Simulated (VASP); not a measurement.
Method: PBEsol GGA, VASP's PBE PAW potentials (set 64) (plane waves; VASP).

VASP input:

INCAR:
```
! general
SYSTEM  = HgI2
PREC    = Accurate
ENCUT   = 400
LREAL   = F
LASPH   = T
ICHARG  = 11

! electronic loop
EDIFF   = 1E-7
NELM    = 100
ALGO    = Normal
LMAXMIX = 6

! smearing
ISMEAR  = 0
SIGMA   = 0.05

! functional
GGA     = PS

! output
LWAVE   = F
LCHARG  = F
LORBIT  = 11
```

File POSCAR:
```
HgI2
1
    2.3360877646    -3.6837837402     0.0000000000
    2.3360877646     3.6837837402     0.0000000000
    0.0000000000     0.0000000000    13.4040158210
Hg I
2 4
Direct
  0.6545186224   0.3454813776   0.0015404114
  0.3454813776   0.6545186224   0.5015404114
  0.6153398111   0.3846601889   0.6343888695
  0.3846601889   0.6153398111   0.1343888695
  0.0779254038   0.9220745962   0.3673607190
  0.9220745962   0.0779254038   0.8673607190
```

File KPOINTS:
```
k-points along high-symmetry lines
8
Line-mode
Reciprocal
  0.000000   0.000000   0.000000 ! GAMMA
  0.500000  -0.500000   0.000000 ! Y

  0.500000  -0.500000   0.000000 ! Y
  0.639024  -0.360976   0.000000 ! C_0

  0.360976   0.360976   0.000000 ! SIGMA_0
  0.000000   0.000000   0.000000 ! GAMMA

  0.000000   0.000000   0.000000 ! GAMMA
  0.000000   0.000000  -0.500000 ! Z

  0.000000   0.000000  -0.500000 ! Z
  0.360976   0.360976  -0.500000 ! A_0

  0.639024  -0.360976  -0.500000 ! E_0
  0.500000  -0.500000  -0.500000 ! T

  0.500000  -0.500000  -0.500000 ! T
  0.500000  -0.500000   0.000000 ! Y

  0.000000   0.000000   0.000000 ! GAMMA
  0.500000   0.000000   0.000000 ! S

  0.500000   0.000000   0.000000 ! S
  0.500000   0.000000  -0.500000 ! R

  0.500000   0.000000  -0.500000 ! R
  0.000000   0.000000  -0.500000 ! Z

  0.000000   0.000000  -0.500000 ! Z
  0.500000  -0.500000  -0.500000 ! T
```

POTCAR, in this order: Hg I (PBE.64 set). Program: vasp_std. Read from the step before: CHGCAR.

Output

**OSZICAR**
```
       N       E                     dE             d eps       ncg     rms          rms(c)
DAV:   1     0.314153387242E+03    0.31415E+03   -0.19240E+04  5456   0.115E+03
DAV:   2     0.123204374310E+02   -0.30183E+03   -0.29512E+03  6713   0.268E+02
DAV:   3    -0.801376850313E+01   -0.20334E+02   -0.20250E+02  6331   0.693E+01
DAV:   4    -0.838527320035E+01   -0.37150E+00   -0.37123E+00  6634   0.962E+00
DAV:   5    -0.838973182242E+01   -0.44586E-02   -0.44574E-02  6717   0.117E+00
DAV:   6    -0.838987895508E+01   -0.14713E-03   -0.14713E-03  6742   0.182E-01
DAV:   7    -0.838988446815E+01   -0.55131E-05   -0.55120E-05  6774   0.310E-02
DAV:   8    -0.838988473754E+01   -0.26940E-06   -0.26933E-06  5253   0.623E-03
DAV:   9    -0.838988474987E+01   -0.12334E-07   -0.12303E-07  4925   0.149E-03
   1 F= -.83898847E+01 E0= -.83898847E+01  d E =-.501543E-11
```

**OUTCAR**
```
 val. band max:        1.5659477114   @ k =   0.2143  -0.2143   0.0000

 cond. band min:       3.2832198040   @ k =   0.5000  -0.5000   0.0000



 k-point     1 :       0.0000    0.0000    0.0000
  band No.  band energies     occupation
      1     -10.7701      2.00000
      2     -10.5137      2.00000
      3     -10.2645      2.00000
      4      -9.9281      2.00000
      5      -5.0178      2.00000
      6      -4.9134      2.00000
      7      -4.5599      2.00000
      8      -4.5241      2.00000
      9      -4.5088      2.00000
     10      -4.5076      2.00000
     11      -4.1460      2.00000
     12      -4.1455      2.00000
     13      -4.0575      2.00000
     14      -4.0546      2.00000
     15      -2.4673      2.00000
     16      -1.9185      2.00000
     17      -0.5815      2.00000
     18       0.2403      2.00000
     19       0.8788      2.00000
     20       1.0890      2.00000
     21       1.1260      2.00000
     22       1.2767      2.00000
     23       1.3022      2.00000
     24       1.3541      2.00000
     25       1.3941      2.00000
     26       1.4803      2.00000
     27       3.4337      0.00000
     28       4.6274      0.00000
     29       5.5043      0.00000
     30       5.6814      0.00000
     31       6.7141      0.00000

 k-point     2 :       0.0714   -0.0714    0.0000
  band No.  band energies     occupation
      1     -10.7456      2.00000
      2     -10.4932      2.00000
      3     -10.2565      2.00000
      4      -9.9292      2.00000
      5      -5.0095      2.00000
      6      -4.8999      2.00000
      7      -4.5488      2.00000
      8      -4.5147      2.00000
      9      -4.4986      2.00000
     10      -4.4971      2.00000
     11      -4.1495      2.00000
     12      -4.1485      2.00000
     13      -4.0620      2.00000
     14      -4.0589      2.00000
     15      -2.4571      2.00000
     16      -1.9753      2.00000
     17      -0.5724      2.00000
     18       0.1668      2.00000
...
```

The density is held fixed in this step, so its total energy and stress have no physical meaning. Without a dispersion term in the relaxation, distances and binding between the weakly bound layers, chains or molecules are unreliable, and so is what depends on them. Unless said otherwise, spin-orbit coupling is left out, though it shifts the bands of the heavy elements here.

The structure comes from a computed database's HgI2 entry (Cmc2_1); how it stands against other phases isn't given here. It was relaxed first, which changed the volume by -11 %.
